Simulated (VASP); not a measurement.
Level of theory: PBE GGA with D4 dispersion, VASP's PBE PAW potentials (set 64) (plane waves; VASP).

VASP ran on this input.

POSCAR:
```
ZrB2
1
    1.5753184337    -2.7285320267     0.0000000000
    1.5753184337     2.7285320267     0.0000000000
    0.0000000000     0.0000000000     3.5045041891
Zr B
1 2
Direct
  0.0000000000   0.0000000000   0.0000000000
  0.3333330000   0.6666670000   0.5000000000
  0.6666670000   0.3333330000   0.5000000000
```

### INCAR
```
SYSTEM = ZrB2
PREC = Accurate
ENCUT = 520
EDIFF = 1E-7
NELM = 100
ALGO = Normal
LREAL = .FALSE.
LASPH = .TRUE.
ISMEAR = 0
SIGMA = 0.05
GGA = PE
IVDW = 13
LMAXMIX = 4
LWAVE = .FALSE.
LCHARG = .FALSE.
LORBIT = 11
ICHARG = 11
```

### KPOINTS
```
k-points along high-symmetry lines
10
Line-mode
Reciprocal
  0.000000   0.000000   0.000000 ! GAMMA
 -0.000000   0.500000   0.000000 ! M

 -0.000000   0.500000   0.000000 ! M
 -0.333333   0.666667   0.000000 ! K

 -0.333333   0.666667   0.000000 ! K
  0.000000   0.000000   0.000000 ! GAMMA

  0.000000   0.000000   0.000000 ! GAMMA
  0.000000   0.000000   0.500000 ! A

  0.000000   0.000000   0.500000 ! A
 -0.000000   0.500000   0.500000 ! L

 -0.000000   0.500000   0.500000 ! L
 -0.333333   0.666667   0.500000 ! H

 -0.333333   0.666667   0.500000 ! H
  0.000000   0.000000   0.500000 ! A

 -0.000000   0.500000   0.500000 ! L
 -0.000000   0.500000   0.000000 ! M

 -0.333333   0.666667   0.500000 ! H
 -0.333333   0.666667   0.000000 ! K
```

POTCAR, in this order: Zr_sv B (PBE.64 set). Program: vasp_std. Read from the step before: CHGCAR.

What VASP printed:

OUTCAR:
```
 ion  position               nearest neighbor table
   1  0.000  0.000  0.000-   2 2.53   3 2.53   2 2.53   3 2.53   3 2.53   3 2.53   2 2.53   2 2.53
                             3 2.53   3 2.53   2 2.53   2 2.53
   2  0.333  0.667  0.500-   3 1.82   3 1.82   3 1.82   1 2.53   1 2.53   1 2.53   1 2.53   1 2.53
                             1 2.53
   3  0.667  0.333  0.500-   2 1.82   2 1.82   2 1.82   1 2.53   1 2.53   1 2.53   1 2.53   1 2.53
                             1 2.53
  LATTYP: Found a hexagonal cell.
 ALAT       =     3.1506372670
 C/A-ratio  =     1.1123159831
 Subroutine PRICEL returns:
 Original cell was already a primitive cell.
 Subroutine GETGRP returns: Found 24 space group operations
The static configuration has the point symmetry D_6h.
The dynamic configuration has the point symmetry D_6h.
 Subroutine INISYM returns: Found 24 space group operations
   k-points           NKPTS =     90   k-points in BZ     NKDIM =     90   number of bands    NBANDS=     13
   number of dos      NEDOS =    301   number of ions     NIONS =      3
   total plane-waves  NPLWV =  16128
   dimension x,y,z NGX =    24 NGY =   24 NGZ =   28
   dimension x,y,z NGXF=    48 NGYF=   48 NGZF=   56
   ions per type =               1   2
   PREC   = accura    normal or accurate (medium, high low for compatibility)
   ISTART =      0    job   : 0-new  1-cont  2-samecut
   ICHARG =     11    charge: 1-file 2-atom 10-const
   ISPIN  =      1    spin polarized calculation?
   LNONCOLLINEAR =      F non collinear calculations
   LSORBIT =      F    spin-orbit coupling
   INIWAV =      1    electr: 0-lowe 1-rand  2-diag
   ENCUT  =  520.0 eV  38.22 Ry    6.18 a.u.   5.86  5.86  6.52*2*pi/ulx,y,z
   NELM   =    100;   NELMIN=  2; NELMDL= -5     # of ELM steps
   EDIFF  = 0.1E-06   stopping-criterion for ELM
   LREAL  =      F    real-space projection
   NLSPLINE    = F    spline interpolate recip. space projectors
   LMAXMIX     =    4 max onsite mixed and CHGCAR
   VOSKOWN=      0    Vosko Wilk Nusair interpolation
   EDIFFG = 0.1E-05   stopping-criterion for IOM
   NSW    =      0    number of steps for IOM
   NBLOCK =      1;   KBLOCK =      1    inner block; outer block
   IBRION =     -1    ionic relax: 0-MD 1-quasi-New 2-CG
   NFREE  =      0    steps in history (QN), initial steepest desc. (CG)
   ISIF   =      2    stress and relaxation
   ISYM   =      2    0-nonsym 1-usesym 2-fastsym
   TEIN   =    0.0    initial temperature
   TEBEG  =    0.0;   TEEND  =   0.0 temperature during run
   SMASS  =  -3.00    Nose mass-parameter (am)
   PSTRESS=    0.0 pullay stress
   NELECT =      18.0000    total number of electrons
   EFERMI =   0.00;   METHOD = LEGACY
   ISMEAR =     0;   SIGMA  =   0.05  broadening in eV -4-tet -1-fermi 0-gaus
   IALGO  =     38    algorithm
   LDIAG  =      T    sub-space diagonalisation (order eigenvalues)
   IMIX   =      4    mixing-type and parameters
     AMIX     =   0.40;   BMIX     =  1.00
     AMIX_MAG =   1.60;   BMIX_MAG =  1.00
     AMIN     =   0.10
   GGA     = PE    functional components
   VOSKOWN =     0    Vosko Wilk Nusair interpolation
   LHFCALC =     F    Hartree Fock is set to
   LHFONE  =     F    Hartree Fock one center treatment
   AEXX    =    0.0000 exact exchange contribution
   IVDW    =    13    specifies the selected vdW correction
   LEPSILON=     F    determine dielectric tensor
   LRPA    =     F    only Hartree local field effects (RPA)
  energy-cutoff  :      520.00
  volume of cell :       30.13
      direct lattice vectors                 reciprocal lattice vectors
     1.575318434 -2.728532027  0.000000000     0.317396146 -0.183248719  0.000000000
     1.575318434  2.728532027  0.000000000     0.317396146  0.183248719  0.000000000
     0.000000000  0.000000000  3.504504189     0.000000000  0.000000000  0.285347069
 k-point     1 :   0.0000 0.0000 0.0000  plane waves:     811
 k-point     2 :   0.0000 0.0556 0.0000  plane waves:     805
 k-point     3 :   0.0000 0.1111 0.0000  plane waves:     808
 k-point     4 :   0.0000 0.1667 0.0000  plane waves:     808
 k-point     5 :   0.0000 0.2222 0.0000  plane waves:     810
...
```

OSZICAR:
```
       N       E                     dE             d eps       ncg     rms          rms(c)
DAV:   1     0.113411099816E+03    0.11341E+03   -0.10060E+04  2340   0.138E+03
DAV:   2    -0.184410810782E+02   -0.13185E+03   -0.12783E+03  2700   0.341E+02
DAV:   3    -0.239010658294E+02   -0.54600E+01   -0.53599E+01  3938   0.579E+01
DAV:   4    -0.239957526126E+02   -0.94687E-01   -0.94562E-01  2755   0.708E+00
DAV:   5    -0.239984814413E+02   -0.27288E-02   -0.27287E-02  3632   0.881E-01
DAV:   6    -0.239985040724E+02   -0.22631E-04   -0.22631E-04  2849   0.871E-02
DAV:   7    -0.239985043064E+02   -0.23400E-06   -0.23291E-06  3513   0.763E-03
DAV:   8    -0.239985043089E+02   -0.24982E-08   -0.37455E-08  2070   0.898E-04
   1 F= -.24963100E+02 E0= -.24961868E+02  d E =-.246409E-02
```

**OUTCAR**
```
 val. band max:       11.0731149466   @ k =  -0.1111   0.5556   0.0000

 cond. band min:      11.1194029326   @ k =   0.0000   0.0000   0.4444



 k-point     1 :       0.0000    0.0000    0.0000
  band No.  band energies     occupation
      1     -37.8043      2.00000
      2     -16.0065      2.00000
      3     -15.4204      2.00000
      4     -15.4204      2.00000
      5      -2.0715      2.00000
      6       8.0678      2.00000
      7       8.0678      2.00000
      8       8.1315      2.00000
      9       8.4290      2.00000
     10      14.2474      0.00000
     11      14.2474      0.00000
     12      15.0520      0.00000
     13      15.0520      0.00000

 k-point     2 :       0.0000    0.0556    0.0000
  band No.  band energies     occupation
      1     -37.8005      2.00000
      2     -16.0010      2.00000
      3     -15.4530      2.00000
      4     -15.4274      2.00000
      5      -2.0080      2.00000
      6       7.8793      2.00000
      7       8.0712      2.00000
      8       8.1936      2.00000
      9       8.3545      2.00000
     10      14.2065      0.00000
     11      14.3555      0.00000
     12      14.5719      0.00000
     13      14.7282      0.00000

 k-point     3 :       0.0000    0.1111    0.0000
  band No.  band energies     occupation
      1     -37.7897      2.00000
      2     -15.9850      2.00000
      3     -15.5460      2.00000
      4     -15.4475      2.00000
      5      -1.8212      2.00000
      6       7.3798      2.00000
      7       8.0739      2.00000
      8       8.1557      2.00000
      9       8.3614      2.00000
     10      13.8450      0.00000
     11      14.0920      0.00000
     12      14.3467      0.00000
     13      14.6142      0.00000

 k-point     4 :       0.0000    0.1667    0.0000
  band No.  band energies     occupation
      1     -37.7731      2.00000
      2     -15.9604      2.00000
      3     -15.6856      2.00000
      4     -15.4782      2.00000
...
```

The density is held fixed in this step, so its total energy and stress have no physical meaning.

The compound is ZrB2 in the AlB2 type structure. It is a metal: the lines "val. band max" and "cond. band min" give only the highest filled and lowest empty levels at the sampled k-points, not the edges of a gap. It was relaxed first.
